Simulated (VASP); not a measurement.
# RPA total energies of KCl (Sylvite), part 3 of 6

How do cheaper functionals compare with the RPA for KCl (Sylvite), and at what cost? The scan starts from a database cell, scaled to the smallest volume of the series. The cell is of the rock-salt type, one of the forms listed for this formula. The start is a cell from a database of measured crystal structures.

VASP 6.6.1, plane waves and PAW; the level of theory is named at each step.

So far. Step 8 (Comparison: HSE06, volume ratio 0.94): Its energy is -5.1694 eV an atom, on a zero of its own. Step 9 (Orbitals, volume ratio 0.97): The run ends at a pressure of 1.11 GPa.

### Step 10. Exact exchange, volume ratio 0.97

This step: Hartree-Fock energy on PBE orbitals; plane waves and PAW (K_sv_GW, Cl_GW) (VASP 6.6.1).

Exact exchange at this point.

Input file INCAR:

```
SYSTEM = KCl
PREC = Accurate
ENCUT = 300
ISMEAR = 0
SIGMA = 0.05
LREAL = .FALSE.
GGA = PE
NBANDS = 14
ALGO = Eigenval
NELM = 1
LHFCALC = .TRUE.
AEXX = 1
ALDAC = 0
AGGAC = 0
PRECFOCK = Normal
LWAVE = .FALSE.
LCHARG = .FALSE.
```

Input file POSCAR:

```
KCl
1.0
    0.0000000000      3.1146853016      3.1146853016
    3.1146853016      0.0000000000      3.1146853016
    3.1146853016      3.1146853016      0.0000000000
K Cl
1 1
Direct
    0.0000000000      0.0000000000      0.0000000000
    0.5000000000      0.5000000000      0.5000000000
```

Input file KPOINTS:

```
Automatic mesh
0
Gamma
4 4 4
0 0 0
```

PAW data sets: K_sv_GW and Cl_GW (PBE family, release 64).

The WAVECAR or CHGCAR of an earlier step is read.

Run with:

```console
$ mpirun -np 8 vasp_std
```

Output:

```text
[banner, memory and clock lines left out]
running    8 mpi-ranks, on    1 nodes
[...]
[... a notice as in an earlier step ...]

 LDA part: xc-table for (Slater+PW92), standard interpolation
 [... a notice as in an earlier step ...]

 found WAVECAR, reading the header
  number of bands has changed, file:    14 present:    16
  trying to continue reading WAVECAR, but it might fail
 POSCAR, INCAR and KPOINTS ok, starting setup
[...]
reading WAVECAR
 random initialization beyond band           14
 the WAVECAR file was read successfully
 initial charge from wavefunction
 entering main loop
       N       E                     dE             d eps       ncg     rms          rms(c)
EIG:   1    -0.145563413161E+02   -0.14556E+02    0.00000E+00     0   0.000E+00
   1 F= -.14556341E+02 E0= -.14556341E+02  d E =-.194894E-14
```

It took 4.4 s on 8 MPI ranks of Intel Xeon 6975P-C (Granite Rapids), shared host; peak memory 0.85 GiB; 31 s of CPU time.

OUTCAR, selected parts (step 10):

```text
 POSITION                                       TOTAL-FORCE (eV/Angst)
 -----------------------------------------------------------------------------------
      0.00000      0.00000      0.00000        -0.000000      0.000000     -0.000000
      3.11469      3.11469      3.11469         0.000000     -0.000000      0.000000
 -----------------------------------------------------------------------------------
    total drift:                                0.000000      0.000000      0.000000

  FREE ENERGIE OF THE ION-ELECTRON SYSTEM (eV)
  ---------------------------------------------------
  free  energy   TOTEN  =       -14.5563413161 eV

  energy  without entropy=      -14.5563413161  energy(sigma->0) =      -14.55634132

[... 2 parts as in an earlier step ...]

[... 1 further part left out ...]
[key lines of the parts left out:]
E-fermi :  -0.2156
```

The Hartree-Fock energy on these orbitals is -7.2782 eV an atom.

### Step 11. Empty bands, volume ratio 0.97

This step: PBE; plane waves and PAW (K_sv_GW, Cl_GW) (VASP 6.6.1).

The empty bands are made again, for the run that follows.

Input file INCAR:

```
SYSTEM = KCl
PREC = Accurate
ENCUT = 300
ISMEAR = 0
SIGMA = 0.05
LREAL = .FALSE.
GGA = PE
NBANDS = 720
ALGO = Exact
NELM = 1
LWAVE = .TRUE.
LCHARG = .FALSE.
LOPTICS = .TRUE.
NEDOS = 1000
CSHIFT = 0.1
```

POSCAR is that of step 10.

KPOINTS is that of step 10.

Run with:

```console
$ mpirun -np 8 vasp_std
```

Output:

```text
[banner, memory and clock lines left out]
running    8 mpi-ranks, on    1 nodes
[...]
[... a notice as in an earlier step ...]

 LDA part: xc-table for (Slater+PW92), standard interpolation
 found WAVECAR, reading the header
  number of bands has changed, file:    14 present:   720
  trying to continue reading WAVECAR, but it might fail
 POSCAR, INCAR and KPOINTS ok, starting setup
[...]
reading WAVECAR
 random initialization beyond band           14
 the WAVECAR file was read successfully
 initial charge from wavefunction
 entering main loop
       N       E                     dE             d eps       ncg     rms          rms(c)
DIA:   1    -0.926163297002E+01   -0.92616E+01    0.00000E+00     0   0.000E+00
   1 F= -.92616330E+01 E0= -.92616330E+01  d E =-.481532E-28
 writing wavefunctions
 optical routines
 imaginary and real dielectric function
 recalculating local potential from charge density
 direction            1
 direction            2
 direction            3
```

The job ended after 3.2 s (8 MPI ranks; peak memory 1 GiB; 21 s of CPU time).

OUTCAR, selected parts (step 11):

```text
  Total        0.4174091      0.4174091      0.4174091      0.0000000      0.0000000     -0.0000000
  in kB       11.0662382     11.0662382     11.0662382      0.0000000      0.0000000     -0.0000000
  external PRESSURE =      11.0662382 kB  Pullay stress =       0.0000000 kB

 POSITION                                       TOTAL-FORCE (eV/Angst)
 -----------------------------------------------------------------------------------
      0.00000      0.00000      0.00000         0.000000     -0.000000     -0.000000
      3.11469      3.11469      3.11469        -0.000000      0.000000      0.000000
 -----------------------------------------------------------------------------------
    total drift:                                0.000000      0.000000      0.000000

  FREE ENERGIE OF THE ION-ELECTRON SYSTEM (eV)
  ---------------------------------------------------
  free  energy   TOTEN  =        -9.2616329700 eV

  energy  without entropy=       -9.2616329700  energy(sigma->0) =       -9.26163297

[... 1 part as in an earlier step ...]

[... 2 further parts left out ...]
[key lines of the parts left out:]
E-fermi :  -0.0939
```

WAVECAR now holds 720 bands for 16 electrons.

### Step 12. RPA correlation, volume ratio 0.97

This step: RPA correlation on PBE orbitals; plane waves and PAW (K_sv_GW, Cl_GW) (VASP 6.6.1).

RPA correlation at this point.

Input file INCAR:

```
SYSTEM = KCl
PREC = Accurate
ENCUT = 300
ISMEAR = 0
SIGMA = 0.05
LREAL = .FALSE.
GGA = PE
NBANDS = 720
ALGO = ACFDT
ENCUTGW = 200
NOMEGA = 12
PRECFOCK = Fast
LWAVE = .FALSE.
LCHARG = .FALSE.
```

POSCAR is that of step 11.

KPOINTS is that of step 11.

Run with:

```console
$ mpirun -np 8 vasp_std
```

Output:

```text
[banner, memory and clock lines left out]
running    8 mpi-ranks, on    1 nodes
[...]
[... a notice as in an earlier step ...]

 LDA part: xc-table for (Slater+PW92), standard interpolation
 found WAVECAR, reading the header
 POSCAR, INCAR and KPOINTS ok, starting setup
[...]
reading WAVECAR
 the WAVECAR file was read successfully
 initial charge from wavefunction
 available memory per node:     35.07 GB, setting MAXMEM to     35914

 The Fermi energy was updated, please check that it is located mid-gap
 values below the HOMO (VB) or above the LUMO (CB) will cause erroneous energies
 E-fermi :   2.1721

 the WAVEDER file was read successfully
 set NWRITE>2 for more details about minimax calculation
 number of imaginary grid points requested:      12
 number of distinct grids requested:  1
 quadrature errors minimized for energies in [ 0.530E+01, 0.325E+03 ]
 bosonic grid (T=0, re) determined with error: 0.3946E-09
 bosonic grid (re): 0.3946E-09
[...]
NQ=   2    0.2500    0.0000    0.0000,
|.........|.........|.........|.........
 performed       8676000 updates of chi_q(r,r)
 total number of BLAS operations      10209.41 Gflops
NQ=   3    0.5000    0.0000    0.0000,
|.........|.........|.........|.........
 performed      13014000 updates of chi_q(r,r)
 total number of BLAS operations      15542.46 Gflops
NQ=   4    0.2500    0.2500    0.0000,
|.........|.........|.........|.........
 performed      17352000 updates of chi_q(r,r)
 total number of BLAS operations      20422.98 Gflops
NQ=   5    0.5000    0.2500    0.0000,
|.........|.........|.........|.........
 performed      21690000 updates of chi_q(r,r)
 total number of BLAS operations      25701.75 Gflops
NQ=   6   -0.2500    0.2500    0.0000,
|.........|.........|.........|.........
 performed      26028000 updates of chi_q(r,r)
 total number of BLAS operations      31226.96 Gflops
NQ=   7    0.5000    0.5000    0.0000,
|.........|.........|.........|.........
 performed      30366000 updates of chi_q(r,r)
 total number of BLAS operations      36451.73 Gflops
NQ=   8   -0.2500    0.5000    0.2500,
|.........|.........|.........|.........
 performed      34704000 updates of chi_q(r,r)
 total number of BLAS operations      41894.18 Gflops
 entering main loop
```

Elapsed: 2.5 min, on 8 MPI ranks; peak memory 1.9 GiB.

Parts of OUTCAR (step 12):

```text
      cutoff energy     smooth cutoff   RPA   correlation   Hartree contr. to MP2
---------------------------------------------------------------------------------
            200.000           160.000      -19.4457766430      -27.2484297185
            190.476           152.381      -19.2337077425      -27.0059736406
            181.406           145.125      -19.0083209642      -26.7465820614
            172.768           138.214      -18.7710167776      -26.4714338599
            164.541           131.632      -18.5193174822      -26.1772838459
            156.705           125.364      -18.2583398086      -25.8696912669
            149.243           119.394      -17.9820722210      -25.5410709297
            142.136           113.709      -17.6962196560      -25.1977851546
  linear regression

[... 2 parts as in an earlier step ...]

[... 2 further parts left out ...]
[key lines of the parts left out:]
E-fermi :   2.1721
```

Extrapolated by the program to an infinite response cutoff, the correlation energy is -11.023 eV an atom, +20 meV against the point before. With exact exchange the total is -18.3008 eV an atom.

### Step 13. Comparison: r2SCAN, volume ratio 0.97

This step: r2SCAN; plane waves and PAW (K_sv_GW, Cl_GW) (VASP 6.6.1).

The comparison at this point.

Input file INCAR:

```
SYSTEM = KCl
PREC = Accurate
ENCUT = 300
EDIFF = 1E-06
NELM = 100
ISMEAR = 0
SIGMA = 0.05
LREAL = .FALSE.
ALGO = Normal
METAGGA = R2SCAN
LASPH = .TRUE.
NBANDS = 14
LWAVE = .FALSE.
LCHARG = .FALSE.
KPAR = 8
```

POSCAR is that of step 12.

KPOINTS is that of step 12.

Run with:

```console
$ mpirun -np 8 vasp_std
```

Output:

```text
[banner, memory and clock lines left out]
running    8 mpi-ranks, on    1 nodes
[...]
[... a notice as in an earlier step ...]

 [... a notice as in an earlier step ...]

 LDA part: xc-table for (None), standard interpolation
 POSCAR, INCAR and KPOINTS ok, starting setup
[...]
entering main loop
       N       E                     dE             d eps       ncg     rms          rms(c)
DAV:   1     0.931824039571E+02    0.93182E+02   -0.48958E+03   224   0.666E+02
DAV:   2    -0.175720109267E+02   -0.11075E+03   -0.10052E+03   352   0.299E+02
DAV:   3    -0.249253774578E+02   -0.73534E+01   -0.73167E+01   364   0.812E+01
DAV:   4    -0.249909019385E+02   -0.65524E-01   -0.65466E-01   294   0.681E+00
[...]
DAV:  12    -0.189450851441E+02    0.21476E-05   -0.22413E-05   288   0.369E-02    0.293E-03
DAV:  13    -0.189450828101E+02    0.23340E-05   -0.64795E-07   184   0.894E-03    0.417E-04
DAV:  14    -0.189450826154E+02    0.19470E-06   -0.14200E-07   160   0.640E-03
   1 F= -.18945083E+02 E0= -.18945083E+02  d E =-.126247E-18
```

Elapsed: 9.4 s, on 8 MPI ranks; peak memory 1.2 GiB.

OUTCAR, selected parts (step 13):

```text
  Total        0.1437035      0.1437035      0.1437035      0.0000000     -0.0000000      0.0000000
  in kB        3.8098282      3.8098282      3.8098282      0.0000000     -0.0000000      0.0000000
  external PRESSURE =       3.8098282 kB  Pullay stress =       0.0000000 kB

 POSITION                                       TOTAL-FORCE (eV/Angst)
 -----------------------------------------------------------------------------------
      0.00000      0.00000      0.00000         0.000000      0.000000      0.000000
      3.11469      3.11469      3.11469        -0.000000     -0.000000      0.000000
 -----------------------------------------------------------------------------------
    total drift:                                0.000000      0.000000      0.000000

  FREE ENERGIE OF THE ION-ELECTRON SYSTEM (eV)
  ---------------------------------------------------
  free  energy   TOTEN  =       -18.9450826154 eV

  energy  without entropy=      -18.9450826154  energy(sigma->0) =      -18.94508262

[... 2 parts as in an earlier step ...]

[... 1 further part left out ...]
[key lines of the parts left out:]
E-fermi :  -0.5995
```

Its energy is -9.4725 eV an atom, on a zero of its own.

### Step 14. Orbitals for comparison: HSE06, volume ratio 0.97

This step: PBE; plane waves and PAW (K_sv_GW, Cl_GW) (VASP 6.6.1).

Starting orbitals, as before.

Input file INCAR:

```
SYSTEM = KCl
PREC = Accurate
ENCUT = 300
EDIFF = 1E-05
NELM = 100
ISMEAR = 0
SIGMA = 0.05
LREAL = .FALSE.
ALGO = Normal
GGA = PE
NBANDS = 14
LORBIT = 11
LWAVE = .TRUE.
LCHARG = .FALSE.
KPAR = 8
```

POSCAR is that of step 13.

KPOINTS is that of step 13.

Run with:

```console
$ mpirun -np 8 vasp_std
```

Output:

```text
[... set-up lines as in an earlier step ...]
 entering main loop
       N       E                     dE             d eps       ncg     rms          rms(c)
[... 10 cycles as in an earlier step ...]
DAV:  11    -0.926163312825E+01    0.12010E-05   -0.11150E-05   230   0.369E-02
   1 F= -.92616331E+01 E0= -.92616331E+01  d E =-.376343E-13
 writing wavefunctions
```

Run time: 1.8 s. Hardware: 8 MPI ranks; peak memory 1.1 GiB; 9.6 s of CPU time.

Parts of OUTCAR (step 14):

```text
  Total        0.3879977      0.3879977      0.3879977     -0.0000000      0.0000000      0.0000000
  in kB       10.2864911     10.2864911     10.2864911     -0.0000000      0.0000000      0.0000000
  external PRESSURE =      10.2864911 kB  Pullay stress =       0.0000000 kB

 POSITION                                       TOTAL-FORCE (eV/Angst)
 -----------------------------------------------------------------------------------
      0.00000      0.00000      0.00000        -0.000000     -0.000000     -0.000000
      3.11469      3.11469      3.11469         0.000000      0.000000      0.000000
 -----------------------------------------------------------------------------------
    total drift:                                0.000000      0.000000      0.000000

  FREE ENERGIE OF THE ION-ELECTRON SYSTEM (eV)
  ---------------------------------------------------
  free  energy   TOTEN  =        -9.2616331283 eV

  energy  without entropy=       -9.2616331283  energy(sigma->0) =       -9.26163313

[... 2 parts as in an earlier step ...]

[... 1 further part left out ...]
[key lines of the parts left out:]
E-fermi :  -0.2296
```

The run ends at a pressure of 1.03 GPa.

### Step 15. Comparison: HSE06, volume ratio 0.97

This step: HSE06; plane waves and PAW (K_sv_GW, Cl_GW) (VASP 6.6.1).

The comparison at this point.

Input file INCAR:

```
SYSTEM = KCl
PREC = Accurate
ENCUT = 300
EDIFF = 1E-06
NELM = 100
ISMEAR = 0
SIGMA = 0.05
LREAL = .FALSE.
ALGO = Normal
LHFCALC = .TRUE.
AEXX = 0.25
GGA = PE
HFSCREEN = 0.2
LASPH = .TRUE.
NBANDS = 14
PRECFOCK = Fast
LWAVE = .FALSE.
LCHARG = .FALSE.
KPAR = 8
```

POSCAR is that of step 14.

KPOINTS is that of step 14.

The run starts from files that an earlier step left in the folder.

Run with:

```console
$ mpirun -np 8 vasp_std
```

Output:

```text
[... set-up lines as in an earlier step ...]
 entering main loop
       N       E                     dE             d eps       ncg     rms          rms(c)
DAV:   1    -0.103540503455E+02   -0.10354E+02   -0.10755E-01   332   0.402E+00    0.524E-01
DAV:   2    -0.103551337159E+02   -0.10834E-02   -0.24661E-03   334   0.381E-01    0.357E-01
DAV:   3    -0.103549054041E+02    0.22831E-03   -0.22363E-04   316   0.132E-01    0.200E-01
DAV:   4    -0.103548428200E+02    0.62584E-04   -0.62063E-05   342   0.677E-02    0.119E-01
DAV:   5    -0.103548224725E+02    0.20347E-04   -0.94463E-06   314   0.274E-02    0.701E-02
DAV:   6    -0.103548153567E+02    0.71158E-05   -0.34381E-06   296   0.167E-02    0.412E-02
DAV:   7    -0.103548130037E+02    0.23530E-05   -0.13159E-06   218   0.101E-02    0.244E-02
DAV:   8    -0.103548123034E+02    0.70038E-06   -0.63959E-07   196   0.846E-03
   1 F= -.10354812E+02 E0= -.10354812E+02  d E =-.997862E-13
```

The job ended after 11 s (8 MPI ranks; peak memory 1.8 GiB).

From OUTCAR (step 15):

```text
 POSITION                                       TOTAL-FORCE (eV/Angst)
 -----------------------------------------------------------------------------------
      0.00000      0.00000      0.00000         0.000000     -0.000000     -0.000000
      3.11469      3.11469      3.11469         0.000000      0.000000      0.000000
 -----------------------------------------------------------------------------------
    total drift:                               -0.000001     -0.000003     -0.000004

  FREE ENERGIE OF THE ION-ELECTRON SYSTEM (eV)
  ---------------------------------------------------
  free  energy   TOTEN  =       -10.3548123034 eV

  energy  without entropy=      -10.3548123034  energy(sigma->0) =      -10.35481230

[... 2 parts as in an earlier step ...]

[... 1 further part left out ...]
[key lines of the parts left out:]
E-fermi :  -1.2431
```

Its energy is -5.1774 eV an atom, on a zero of its own.

### Step 16. Orbitals, volume ratio 1

This step: PBE; plane waves and PAW (K_sv_GW, Cl_GW) (VASP 6.6.1).

The same chain follows at a volume ratio of 1.

Input file INCAR:

```
SYSTEM = KCl
PREC = Accurate
ENCUT = 300
EDIFF = 1E-08
NELM = 100
ISMEAR = 0
SIGMA = 0.05
LREAL = .FALSE.
ALGO = Normal
GGA = PE
NBANDS = 14
LORBIT = 11
LWAVE = .TRUE.
LCHARG = .FALSE.
KPAR = 8
```

Input file POSCAR:

```
KCl
1.0
    0.0000000000      3.1464700000      3.1464700000
    3.1464700000      0.0000000000      3.1464700000
    3.1464700000      3.1464700000      0.0000000000
K Cl
1 1
Direct
    0.0000000000      0.0000000000      0.0000000000
    0.5000000000      0.5000000000      0.5000000000
```

KPOINTS is that of step 15.

Run with:

```console
$ mpirun -np 8 vasp_std
```

Output:

```text
[... set-up lines as in an earlier step ...]
 entering main loop
       N       E                     dE             d eps       ncg     rms          rms(c)
DAV:   1     0.116913615168E+03    0.11691E+03   -0.46821E+03   224   0.648E+02
DAV:   2    -0.423835907439E+00   -0.11734E+03   -0.10594E+03   346   0.276E+02
DAV:   3    -0.954956536553E+01   -0.91257E+01   -0.90768E+01   338   0.837E+01
DAV:   4    -0.974390414519E+01   -0.19434E+00   -0.19409E+00   292   0.112E+01
[...]
DAV:  16    -0.927410071859E+01    0.14068E-07   -0.54694E-09   202   0.565E-04    0.139E-04
DAV:  17    -0.927410073886E+01   -0.20274E-07   -0.11055E-09   166   0.437E-04    0.858E-05
DAV:  18    -0.927410073830E+01    0.56320E-09   -0.31832E-10   136   0.251E-04
   1 F= -.92741007E+01 E0= -.92741007E+01  d E =-.371063E-12
 writing wavefunctions
```

Wall time 2.4 s (8 MPI ranks); peak memory 1.2 GiB; 14 s of CPU time.

From OUTCAR (step 16):

```text
  Total        0.1858058      0.1858058      0.1858058      0.0000000      0.0000000     -0.0000000
  in kB        4.7782529      4.7782529      4.7782529      0.0000000      0.0000000     -0.0000000
  external PRESSURE =       4.7782529 kB  Pullay stress =       0.0000000 kB

 POSITION                                       TOTAL-FORCE (eV/Angst)
 -----------------------------------------------------------------------------------
      0.00000      0.00000      0.00000        -0.000000     -0.000000     -0.000000
      3.14647      3.14647      3.14647         0.000000      0.000000      0.000000
 -----------------------------------------------------------------------------------
    total drift:                                0.000000      0.000000      0.000000

  FREE ENERGIE OF THE ION-ELECTRON SYSTEM (eV)
  ---------------------------------------------------
  free  energy   TOTEN  =        -9.2741007383 eV

  energy  without entropy=       -9.2741007383  energy(sigma->0) =       -9.27410074

[... 1 part as in an earlier step ...]

[... 2 further parts left out ...]
[key lines of the parts left out:]
E-fermi :  -0.4031
```

The run ends at a pressure of 0.48 GPa.

(Continued in part 4 of 6.)

[Lines on the potential files, build, host, timing and source positions are cut from VASP's logs without a mark.]

[Logs are printed without paths, hosts, clocks, repeated set-up lines and the standing remarks that a program may print on its own settings, such as how far it seeks lower states.]

[Hosts, paths, dates, database ids (printed as entryN), source tags and the programs' standing remarks are cut or masked in the printed files.]

[Pressures printed for these runs are not shown converged in the cutoff: they can be off by several GPa and have the wrong sign.]
